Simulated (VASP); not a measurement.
The cell holds one InN (zinc blende) (110) slab, with vacuum along c, ions free to move until forces fall under 0.03 eV/Å, no reconstruction beyond this cell, dipole correction on. Ionisation potential and electron affinity count from the cell's own band edges, surface states included.

Given:

```
CELL_PARAMETERS angstrom
      5.05226     0.00000     0.00000
      0.00000     3.57249     0.00000
      0.00000     0.00000    25.93510
ATOMIC_POSITIONS crystal
  In 0.96269 0.00000 0.66467
  In 0.50572 0.50000 0.60549
  In 0.00808 0.00000 0.53358
  In 0.50808 0.50000 0.46642
  In 0.00572 0.00000 0.39451
  In 0.46269 0.50000 0.33533
  N  0.26021 0.00000 0.60387
  N  0.75593 0.50000 0.67472
  N  0.25737 0.00000 0.46499
  N  0.75737 0.50000 0.53501
  N  0.25593 0.00000 0.32528
  N  0.76021 0.50000 0.39613
```

The numbers are results of PBE GGA, VASP's PBE PAW potentials (set 64) (plane waves; VASP), not measurements. Run with 450 eV cut-off, 4×6×1 Γ-centred mesh, Gaussian smearing of 0.050 eV, potentials In_d N.

Slab and bulk use different k-meshes, so the surface energy is good to a few per cent at best. Unless said otherwise, spin-orbit coupling is left out, though it shifts the bands of the heavy elements here.

The surface energy is 1.27 J/m². The ionisation potential is 5.24 eV and the electron affinity is 4.81 eV. The band gap (on the k-mesh) is 0.43 eV. This gap belongs to the six-layer film, where confinement pushes the band edges apart: PBE wrongly leaves bulk InN without a gap. The ionisation potential and electron affinity therefore also depend on the film's thickness.

The cell is a thin slab with vacuum, built from InN (zinc blende, a metastable form; wurtzite is the usual one): (110) face.
